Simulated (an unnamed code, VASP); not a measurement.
# Ru (generalised stacking fault on (001) of Ru (basal plane)) in two plane-wave programs

One calculation is typed for both programs; each brings its own data sets. How far apart do they land? The cell is taken from a series of runs on this material, whose earlier steps may have relaxed, scaled, displaced or heated it; both programs get it as it stands.

Program: the unnamed code. Level of theory: plane waves, with VASP 6.6.1 beside it; r2SCAN. Results are calculated unless marked as measured.

## 1. The structure

The cell holds 12 atoms: 12 Ru. Cell: a = 2.715 Å, b = 2.715 Å, c = 25.680 Å, α = 90.3°, β = 89.7°, γ = 120.0°. It derives from Ru. 48 atoms of Ru, stacked on (0 0 1); one fault a cell: the periodic image above is shifted rigidly by 0.157 A along the in-plane vector of length 4.703 A (<112> type); atoms relaxed along the normal alone with the MACE-MP-0b2 potential. Lattice constants are starting values near those of PBE. Folded to one surface cell (a quarter of the atoms). The structure's axis is c.

## 2. The unnamed code: single point, r2SCAN

The unnamed code runs on its default PAW (the set named soft_2) files.

A single point takes one fixed geometry, so differences don't come from the geometry; what else differs is listed under the comparison.

The input, input.yaml:

```yaml
crystal:
  lattice:
    - [2.715, 0.0, 0.0]
    - [-1.3575, 2.35126, 0.0]
    - [0.13575, -0.07838, 25.68]
  atoms:
    - { symbol: Ru, position: [0.32405, 0.67595, 0.27835] }
    - { symbol: Ru, position: [0.98795, 0.01205, 0.3616] }
    - { symbol: Ru, position: [0.3185, 0.6815, 0.44484] }
    - { symbol: Ru, position: [0.9824, 0.0176, 0.52816] }
    - { symbol: Ru, position: [0.31296, 0.68704, 0.61144] }
    - { symbol: Ru, position: [0.97684, 0.02316, 0.69472] }
    - { symbol: Ru, position: [0.3074, 0.6926, 0.77802] }
    - { symbol: Ru, position: [0.97128, 0.02872, 0.8613] }
    - { symbol: Ru, position: [0.30184, 0.69816, 0.94458] }
    - { symbol: Ru, position: [0.96574, 0.03426, 0.0279] }
    - { symbol: Ru, position: [0.29629, 0.70371, 0.11114] }
    - { symbol: Ru, position: [0.96019, 0.03981, 0.19439] }
kpoints:
  mp_grid: { grid: [11, 11, 1] }
hamiltonian:
  xc: r2scan
scf:
  occupations: { method: fermi_dirac, width: 0.1 }
output:
  forces: true
```

Launch:

```sh
dft run input.yaml --threads 6 --pin off --max-ram 102400MiB --backend cuda --events-out ev --progress --plain --runs-dir out
```

Numbers of over 12 decimals in the logs are rounded to 6 here.

The log of the run:

```text
Engine: dft, x86_64-unknown-linux-gnu
Pseudopotentials: kind: paw
Pseudopotential: Ru, paw, valence charge 16, recommended cutoff 500 eV (meta_gga), Ru.paw
Functional definition: r2SCAN
  parameter k0 = 0.174
  parameter k1 = 0.065
  parameter a1 = 4.9479
  exchange = r2scan_x(k0 = k0, k1 = k1, a1 = a1)
  correlation = r2scan_c
device memory: the entry about to start is reckoned to put 6.9 GiB on a device that reports 65.6 GiB free
GPU FFT provider: cuFFT
GPU libraries: cuBLAS 13.8.2, cuFFT 12.4.0, cuSOLVER 12.3.4
Crystal: 12 atoms, lattice volume = 163.933 Å³
Basis set: ecut = 500 eV, 4071 PW (Γ), exchange–correlation on 80×80×768 points (64 copies of the dense FFT grid, shifted against one another)
Bands: 116, of which v1, the nominal top of the filled ones, is band 96 counted from 1 (95 counted from 0)
Symmetry: 4 space group operations
Space group: C2/m (ITA 12), of the structure as read, at distance tolerance 5.5e-5 Å
k-points: 36 of 121
Non-local potential: Ru, projectors of the file, l = 0: 3, l = 1: 2, l = 2: 2, l = 3: 1
PAW form: soft (Blöchl's): semilocal exchange-correlation on the pseudo side does not see the compensation charge
PAW frozen core: Ru, regenerated for the run's functional (the file was generated under x = pbe(κ = 0.804, μ = 0.219515), c = pbe(β = 0.066725))
PAW one-centre angular grid: Ru, 590 points (default); XC on 160 Gauss nodes
Initial density: superposition of atomic densities (neutral atoms: chi_scale 0, normalization atom), corrected by the library's trained network
Initial wavefunctions: pseudopotential atomic-orbital guess
GPU buffer pool allocated for 76800 grid points (all kernels)
GPU transforms: local potential and band sums: pruned to the plane-wave sphere, on 20×20×192
Functional: x = r2scan, c = r2scan; τ floored in thin density (d = 2e-4 eV/Å³)
SCF iter   1: F=—  HF=-70688.366639 eV  |F-HF|=—  |Δ(HF+E_count)|=         —  Δρ=1.09e-2  dr2=1.15e-1  dr2_τ=8.54e-2  ethr=1.77e-3  ⟨swp⟩=5.1  Hψ=13183  notcnv=0  defer=9
preconditioner: auto → Kerker (q_TF=auto, 2.801 Å⁻¹)  [metal: Δε(μ)=0.002 eV  Ē_g=5.278 eV  σ=0.100 eV  W_gap=0.01  n_scr=64 (ndim 8)  ℏωp=28.4 eV  f_vac=0.000  D(μ)=10.90/eV (n_scr^D=140)]
SCF iter   2: F=—  HF=-70688.496976 eV  |F-HF|=—  |Δ(HF+E_count)|=   1.30e-1  Δρ=6.07e-3  dr2=1.70e-2  dr2_τ=1.43e-3  ethr=6.01e-5  ⟨swp⟩=2.0  Hψ=8218  notcnv=0  defer=18
SCF iter   3: F=—  HF=-70688.512477 eV  |F-HF|=—  |Δ(HF+E_count)|=   1.55e-2  Δρ=2.42e-3  dr2=1.36e-2  dr2_τ=3.34e-4  ethr=8.86e-6  ⟨swp⟩=2.0  Hψ=6179  notcnv=0  defer=18
SCF iter   4: F=—  HF=-70688.517072 eV  |F-HF|=—  |Δ(HF+E_count)|=   4.60e-3  Δρ=5.38e-4  dr2=5.89e-4  dr2_τ=6.19e-5  ethr=7.09e-6  ⟨swp⟩=2.0  Hψ=5044  notcnv=0  defer=18
SCF iter   5: F=—  HF=-70688.517779 eV  |F-HF|=—  |Δ(HF+E_count)|=   7.06e-4  Δρ=4.94e-4  dr2=1.59e-3  dr2_τ=6.77e-5  ethr=3.07e-7  ⟨swp⟩=2.0  Hψ=6013  notcnv=0  defer=18
SCF iter   6: F=—  HF=-70688.516659 eV  |F-HF|=—  |Δ(HF+E_count)|=   1.12e-3  Δρ=8.27e-5  dr2=1.29e-4  dr2_τ=1.40e-6  ethr=3.07e-7  ⟨swp⟩=1.4  Hψ=4264  notcnv=0  defer=18
SCF iter   7: F=—  HF=-70688.516645 eV  |F-HF|=—  |Δ(HF+E_count)|=   1.42e-5  Δρ=6.20e-5  dr2=4.74e-5  dr2_τ=9.82e-7  ethr=6.69e-8  ⟨swp⟩=1.0  Hψ=4158  notcnv=0  defer=18
SCF iter   8: F=—  HF=-70688.517142 eV  |F-HF|=—  |Δ(HF+E_count)|=   4.97e-4  Δρ=1.66e-5  dr2=3.63e-6  dr2_τ=3.68e-8  ethr=2.47e-8  ⟨swp⟩=1.0  Hψ=4157  notcnv=0  defer=18
SCF iter   9: F=—  HF=-70688.517142 eV  |F-HF|=—  |Δ(HF+E_count)|=   1.31e-7  Δρ=1.12e-5  dr2=1.77e-6  dr2_τ=3.17e-8  ethr=1.89e-9  ⟨swp⟩=1.2  Hψ=4163  notcnv=0  defer=18
SCF iter  10: F=—  HF=-70688.517142 eV  |F-HF|=—  |Δ(HF+E_count)|=   9.58e-9  Δρ=5.64e-6  dr2=5.32e-7  dr2_τ=6.40e-9  ethr=9.21e-10  ⟨swp⟩=1.0  Hψ=4158  notcnv=0  defer=18
SCF iter  11: F=-70688.517142 eV  HF=-70688.517142 eV  |F-HF|=7.36e-9  |Δ(HF+E_count)|=   1.48e-8  Δρ=1.72e-6  dr2=1.18e-8  dr2_τ=1.42e-9  ethr=5.21e-11  ⟨swp⟩=2.9  Hψ=12297  notcnv=0
SCF 1 converged in 11 iterations: F = -70688.517142 eV  dr2 = 1.18e-8
  greatest PAW one-centre occupation: 0.996 electrons in one spin orbital (limit 2), on the Ru atom at site 11 (counted from 0), in its partial waves of l = 1
SCF converged after 11 iterations
Free energy (F): -70688.517142 eV
Harris-Foulkes:  -70688.517142 eV  (|F-HF|=7.36e-9)
Internal energy: -70688.165195 eV  (E = F + TS)
E sigma→0 (E₀):  -70688.341169 eV
Entropy (-TS):   -0.351946 eV (-29.329 meV/atom)
Fermi energy:    23.165696 eV
--- Per-component energies (eV) ---
  E_band       = -859.205472
  E_kinetic    = 6165.715385
  E_local      = -15160.330254  (includes V_loc(G=0)·N_el)
  E_nonlocal   = 4113.418954
  E_hartree    = 4868.668070
  E_xc         = -2209.581918
  E_vxc        = -3201.088996  (∫ρ·V_xc dr)
  E_paw        = -41745.984307  (= ΣΔE_a)
  E_vpaw       = -2739.578496  (= ΣTr[D̂ρ^β])
  E_aug_tail   = 0.001170  (compensation charges beyond the density's cutoff)
  E_vtau       = 225.318887  (kinetic-family band-sum trace: ∫τ·v_τ [+ j·A + Jᵃ·Aᵃ] dr)
  E_ewald      = -26716.340829
  E_core_change = -3.731467  (= ΣΔE_core)
  E_smearing   = -0.351946  (= −TS)
  E_closure    = 0.000000  (closes the sum)
  Σ components = -70688.517142   (vs F -70688.517142, Δ=0.00e0)
--- Forces (eV/Å), atoms counted from 1 ---
  atom   1  Ru    -0.39477620     0.22792415    -0.00914681
  atom   2  Ru     0.01961980    -0.01132750    -0.02185834
  atom   3  Ru     0.00210610    -0.00121595    -0.00833064
  atom   4  Ru    -0.01046925     0.00604442     0.00619512
  atom   5  Ru     0.00043534    -0.00025134     0.00094021
  atom   6  Ru    -0.00556719     0.00321422    -0.00237775
  atom   7  Ru     0.00556719    -0.00321422     0.00237775
  atom   8  Ru    -0.00043534     0.00025134    -0.00094021
  atom   9  Ru     0.01046925    -0.00604442    -0.00619512
  atom  10  Ru    -0.00210610     0.00121595     0.00833064
  atom  11  Ru    -0.01961980     0.01132750     0.02185834
  atom  12  Ru     0.39477620    -0.22792415     0.00914681
  max |Σ_I F_I| component: 1.73e-18 eV/Å
```

It took 5.1 s on 1 × NVIDIA H100 80GB HBM3 with 6 threads of AMD EPYC 7R13 (Zen 3), shared host; peak memory 1 GiB.

Reading the cycles: dr2 is the Hartree energy of the density residual (eV), the measure of convergence; HF is the Harris–Foulkes estimate of the energy, which meets the free energy F at convergence.

## 3. VASP: single point, r2SCAN

The same cell, functional, mesh and smearing now go to VASP, with its own data sets.

Lines of VASP's logs that name or quote its potential files are left out.

The input, INCAR:

```
SYSTEM = Ru
PREC = Accurate
ENCUT = 440
EDIFF = 1E-06
NELM = 120
ISMEAR = -1
SIGMA = 0.1
LREAL = .FALSE.
ALGO = Normal
METAGGA = R2SCAN
LASPH = .TRUE.
NBANDS = 104
LORBIT = 11
LWAVE = .FALSE.
LCHARG = .FALSE.
ISIF = 2
GGA_COMPAT = .FALSE.
LMIXTAU = .TRUE.
KPAR = 2
```

The input, POSCAR:

```
Ru
1.0
    2.7150000000      0.0000000000      0.0000000000
   -1.3575000000      2.3512600000      0.0000000000
    0.1357500000     -0.0783800000     25.6800000000
Ru
12
Direct
    0.3240500000      0.6759500000      0.2783500000
    0.9879500000      0.0120500000      0.3616000000
    0.3185000000      0.6815000000      0.4448400000
    0.9824000000      0.0176000000      0.5281600000
    0.3129600000      0.6870400000      0.6114400000
    0.9768400000      0.0231600000      0.6947200000
    0.3074000000      0.6926000000      0.7780200000
    0.9712800000      0.0287200000      0.8613000000
    0.3018400000      0.6981600000      0.9445800000
    0.9657400000      0.0342600000      0.0279000000
    0.2962900000      0.7037100000      0.1111400000
    0.9601900000      0.0398100000      0.1943900000
```

The input, KPOINTS:

```
Automatic mesh
0
Gamma
11 11 1
0 0 0
```

Potentials, in the order of the species: Ru_pv (PBE family, release 64).

Launch:

```sh
mpirun -np 2 vasp_std
```

The log of the run:

```text
[banner, memory and clock lines left out]
running    2 mpi-ranks, on    1 nodes
 distrk:  each k-point on    1 cores,    2 groups
 distr:  one band on    1 cores,    1 groups

 POSCAR found type information on POSCAR Ru
 POSCAR found :  1 types and      12 ions
|                                                                             |
|               ----> ADVICE to this user running VASP <----                  |
|                                                                             |
|     You enforced a specific xc type in the INCAR file but a different       |
|     [... a line on the potential file left out ...]
|     I HOPE YOU KNOW WHAT YOU ARE DOING!                                     |
|                                                                             |

 LDA part: xc-table for (None), standard interpolation
 POSCAR, INCAR and KPOINTS ok, starting setup
 FFT: planning ... GRIDC
 FFT: planning ... GRID_SOFT
 FFT: planning ... GRID
 WAVECAR not read
 entering main loop
       N       E                     dE             d eps       ncg     rms          rms(c)
DAV:   1     0.190227636801E+04    0.19023E+04   -0.92369E+04  7584   0.164E+03
DAV:   2    -0.274899747206E+03   -0.21772E+04   -0.21032E+04  7736   0.558E+02
DAV:   3    -0.366063640146E+03   -0.91164E+02   -0.85080E+02  8616   0.115E+02
DAV:   4    -0.368815126315E+03   -0.27515E+01   -0.26976E+01  8448   0.160E+01
DAV:   5    -0.368980776815E+03   -0.16565E+00   -0.16055E+00  9792   0.272E+00    0.548E+01
DAV:   6    -0.339772337481E+03    0.29208E+02   -0.44780E+01  7632   0.316E+01    0.889E+00
DAV:   7    -0.341689184075E+03   -0.19168E+01   -0.40411E+00  8968   0.113E+01    0.703E+00
DAV:   8    -0.340682297362E+03    0.10069E+01   -0.60680E+00  8976   0.110E+01    0.445E+00
DAV:   9    -0.335835810303E+03    0.48465E+01   -0.24742E+00  8368   0.947E+00    0.456E+00
DAV:  10    -0.332690856576E+03    0.31450E+01   -0.84795E-01  8376   0.679E+00    0.272E+00
DAV:  11    -0.331304574795E+03    0.13863E+01   -0.14197E-01  8352   0.218E+00    0.158E+00
DAV:  12    -0.328228818490E+03    0.30758E+01   -0.10421E-01  8352   0.238E+00    0.856E-01
DAV:  13    -0.326207284059E+03    0.20215E+01   -0.10552E-01  7792   0.205E+00    0.115E+00
DAV:  14    -0.324752563509E+03    0.14547E+01   -0.11544E-02  8000   0.623E-01    0.100E+00
[...]
DAV:  41    -0.305199520477E+03   -0.17425E-03   -0.65592E-04  7608   0.975E-02    0.540E-02
DAV:  42    -0.305199589233E+03   -0.68756E-04   -0.29993E-05  8328   0.219E-02    0.353E-02
DAV:  43    -0.305199623899E+03   -0.34666E-04   -0.52059E-05  8048   0.240E-02    0.293E-02
DAV:  44    -0.305199634179E+03   -0.10280E-04   -0.43662E-05  7864   0.257E-02    0.202E-02
DAV:  45    -0.305199632455E+03    0.17243E-05   -0.98553E-06  8024   0.143E-02    0.812E-03
DAV:  46    -0.305199633724E+03   -0.12689E-05   -0.18728E-06  5240   0.542E-03    0.465E-03
DAV:  47    -0.305199636205E+03   -0.24814E-05   -0.10308E-06  4512   0.390E-03    0.685E-03
DAV:  48    -0.305199635285E+03    0.92004E-06   -0.52549E-07  4472   0.275E-03
   1 F= -.30519964E+03 E0= -.30502368E+03  d E =-.351919E+00
```

Parts of OUTCAR (step 3):

```text
ion  position               nearest neighbor table
   1  0.324  0.676  0.278-  12 2.62  12 2.62   2 2.65   2 2.65   2 2.65  12 2.76
   2  0.988  0.012  0.362-   3 2.65   3 2.65   3 2.65   1 2.65   1 2.65   1 2.65
   3  0.319  0.681  0.445-   2 2.65   2 2.65   2 2.65   4 2.65   4 2.65   4 2.65
   4  0.982  0.018  0.528-   5 2.65   5 2.65   5 2.65   3 2.65   3 2.65   3 2.65
   5  0.313  0.687  0.611-   6 2.65   6 2.65   4 2.65   4 2.65   4 2.65   6 2.65
   6  0.977  0.023  0.695-   5 2.65   5 2.65   5 2.65   7 2.65   7 2.65   7 2.65
   7  0.307  0.693  0.778-   8 2.65   8 2.65   8 2.65   6 2.65   6 2.65   6 2.65
   8  0.971  0.029  0.861-   7 2.65   7 2.65   9 2.65   9 2.65   9 2.65   7 2.65
   9  0.302  0.698  0.945-   8 2.65   8 2.65   8 2.65  10 2.65  10 2.65  10 2.65
  10  0.966  0.034  0.028-  11 2.65  11 2.65  11 2.65   9 2.65   9 2.65   9 2.65
  11  0.296  0.704  0.111-  10 2.65  10 2.65  10 2.65  12 2.65  12 2.65  12 2.65
  12  0.960  0.040  0.194-   1 2.62   1 2.62  11 2.65  11 2.65  11 2.65   1 2.76

  LATTYP: Found a base centered monoclinic cell.
 ALAT       =     4.7025184569
 B/A-ratio  =     0.5773503955
 C/A-ratio  =     5.4610053416
 COS(beta)  =    -0.0061039731

 Subroutine GETGRP returns: Found  4 space group operations
 (whereof  2 operations were pure point group operations)

The static configuration has the point symmetry C_1h.
 The point group associated with its full space group is C_2h.

 Found     36 irreducible k-points:

   k-points           NKPTS =     36   k-points in BZ     NKDIM =     36   number of bands    NBANDS=    104

   dimension x,y,z NGX =    20 NGY =   20 NGZ =  180
   dimension x,y,z NGXF=    40 NGYF=   40 NGZF=  360

   ENCUT  =  440.0 eV  32.34 Ry    5.69 a.u.   4.64  4.64 43.92*2*pi/ulx,y,z

   NELECT =     168.0000    total number of electrons

 k-points in reciprocal lattice and weights: Automatic mesh
   0.00000000  0.00000000  0.00000000       0.008
   0.09090909 -0.00000000  0.00000000       0.033
   0.18181818 -0.00000000  0.00000000       0.033
   0.27272727 -0.00000000  0.00000000       0.033
   0.36363636 -0.00000000 -0.00000000       0.033
   0.45454545 -0.00000000 -0.00000000       0.033
   0.09090909  0.09090909  0.00000000       0.017
   0.18181818  0.09090909  0.00000000       0.033
   0.27272727  0.09090909 -0.00000000       0.033
[...]
0.45454545  0.45454545 -0.00000000       0.017
  -0.45454545  0.45454545  0.00000000       0.017

 average (electrostatic) potential at core
       1 -72.4523       2 -72.4681       3 -72.4616       4 -72.4607       5 -72.4617
       6 -72.4612       7 -72.4612       8 -72.4618       9 -72.4607      10 -72.4616
      11 -72.4681      12 -72.4523

 E-fermi :  12.5699

 k-point     1 :       0.0000    0.0000    0.0000
  band No.  band energies     occupation
    ...
     87      11.6396      1.99982
     88      12.3200      1.84811
     89      12.3626      1.77637
     90      12.3676      1.76633
     91      12.4478      1.54421
     92      12.9999      0.02677
     93      13.0100      0.02423
     94      13.1296      0.00739
     95      13.1366      0.00689
     96      13.1823      0.00437
    ...

 k-point     2 :       0.0909   -0.0000    0.0000
  band No.  band energies     occupation
    ...
     90      12.1797      1.96037
     91      12.2951      1.87954
     92      12.3232      1.84359
     93      12.4391      1.57436
     94      12.4612      1.49535
     95      13.1158      0.00847
     96      13.1612      0.00539
     97      13.3788      0.00061
     98      13.3911      0.00054
     99      13.6719      0.00003
    ...

 k-point     3 :       0.1818   -0.0000    0.0000
  band No.  band energies     occupation
    ...
     88      11.5440      1.99993
     89      11.8604      1.99834
     90      11.8850      1.99788
     91      12.2536      1.91877
     92      12.2803      1.89525
     93      12.7108      0.39264
     94      12.7299      0.33582
     95      13.0778      0.01237
     96      13.1150      0.00854
     97      13.7174      0.00002
    ...

  Total       -3.0029482     -2.7727147     -1.9793989      0.1993906      0.4767547     -0.8257623
  in kB      -29.3489738    -27.0988121    -19.3454310      1.9487216      4.6595078     -8.0704944
  external PRESSURE =     -25.2644056 kB  Pullay stress =       0.0000000 kB

  energy-cutoff  :      440.00
  volume of cell :      163.93
      direct lattice vectors                 reciprocal lattice vectors
     2.715000000  0.000000000  0.000000000     0.368324125  0.212651940 -0.001297988
    -1.357500000  2.351260000  0.000000000     0.000000000  0.425303880  0.001298104
     0.135750000 -0.078380000 25.680000000     0.000000000  0.000000000  0.038940810

 POSITION                                       TOTAL-FORCE (eV/Angst)
 -----------------------------------------------------------------------------------
     -0.00002      1.56752      7.14803        -0.396908      0.229155     -0.012262
      2.71501     -0.00001      9.28589         0.019572     -0.011300     -0.021894
     -0.00002      1.56752     11.42349         0.002075     -0.001198     -0.007777
      2.71502     -0.00002     13.56315        -0.010502      0.006063      0.005938
      0.00003      1.56749     15.70178         0.000485     -0.000280      0.000946
      2.71499      0.00000     17.84041        -0.005625      0.003248     -0.002330
      0.00000      1.56750     19.97955         0.005625     -0.003248      0.002330
      2.71496      0.00002     22.11818        -0.000485      0.000280     -0.000946
     -0.00003      1.56752     24.25681         0.010502     -0.006063     -0.005938
      2.57926      0.07837      0.71647        -0.002075      0.001198      0.007777
     -0.13577      1.64589      2.85408        -0.019572      0.011300      0.021894
      2.57926      0.07837      4.99194         0.396908     -0.229155      0.012262
 -----------------------------------------------------------------------------------
    total drift:                                0.000014     -0.000009     -0.000321

  FREE ENERGIE OF THE ION-ELECTRON SYSTEM (eV)
  ---------------------------------------------------
  free  energy   TOTEN  =      -305.1996352852 eV

  energy  without entropy=     -304.8477164801  energy(sigma->0) =     -305.02367588

 total charge
# of ion       s       p       d       tot
------------------------------------------
    1        0.406   6.310   5.943  12.659
    2        0.407   6.313   5.944  12.665
    3        0.407   6.313   5.945  12.665
    4        0.407   6.313   5.945  12.664
    5        0.407   6.313   5.945  12.665
    6        0.407   6.313   5.945  12.664
    7        0.407   6.313   5.945  12.664
    8        0.407   6.313   5.945  12.665
    9        0.407   6.313   5.945  12.664
   10        0.407   6.313   5.945  12.665
   11        0.407   6.313   5.944  12.665
   12        0.406   6.310   5.943  12.659
--------------------------------------------------
tot          4.879  75.751  71.333 151.964

[... 3 further parts left out ...]
```

The run ends at a pressure of -2.53 GPa, with forces up to 0.46 eV/Å.

## 4. Comparison

Known differences besides the potentials themselves: VASP keeps PBE cores, the unnamed code makes them for the functional; the data sets hold 192 valence electrons in the unnamed code (on its default PAW (the set named soft_2) files) and 168 in VASP; the cutoff is 500 eV in the unnamed code and 440 eV in VASP. Total energies have different zeros and are not compared.

Forces on 7 of the 12 atoms, those with the largest forces and the largest differences (eV/Å; atoms numbered as in POSCAR):

```
atom        unnamed x, y, z           VASP x, y, z
 Ru1  -0.395, 0.228, -0.009  -0.397, 0.229, -0.012
 Ru2  0.020, -0.011, -0.022  0.020, -0.011, -0.022
 Ru4   -0.010, 0.006, 0.006   -0.011, 0.006, 0.006
 Ru9  0.010, -0.006, -0.006  0.011, -0.006, -0.006
Ru10   -0.002, 0.001, 0.008   -0.002, 0.001, 0.008
Ru11   -0.020, 0.011, 0.022   -0.020, 0.011, 0.022
Ru12   0.395, -0.228, 0.009   0.397, -0.229, 0.012
```

The forces differ by 0.9 meV/Å r.m.s., which is 0.9 % of the r.m.s. force of 0.108 eV/Å (both taken over all components).

## 5. Outcome

```yaml
r_m_s_force_difference_single_point_r2scan: 0.95 meV/Å
```

What this shows: The r.m.s. force difference is 0.95 meV/Å (single point, r2SCAN), within the 12 meV/Å picked in this series as the mark of a large difference. The data sets hold unlike numbers of valence electrons (192 in the unnamed code and 168 in VASP), so part of the differences may come from the potentials. Such differences can come from data sets, numerical settings and the points named under the comparisons, not from the functional's error against experiment.

[Lines on the potential files, build, host, timing and source positions are cut from VASP's logs without a mark.]

[Logs are printed without paths, hosts, clocks, repeated set-up lines and the standing remarks that a program may print on its own settings, such as how far it seeks lower states.]

[Hosts, paths, dates, database ids (printed as entryN), source tags and the programs' standing remarks are cut or masked in the printed files.]

[VASP runs that did not converge can be left out without a line of their own.]
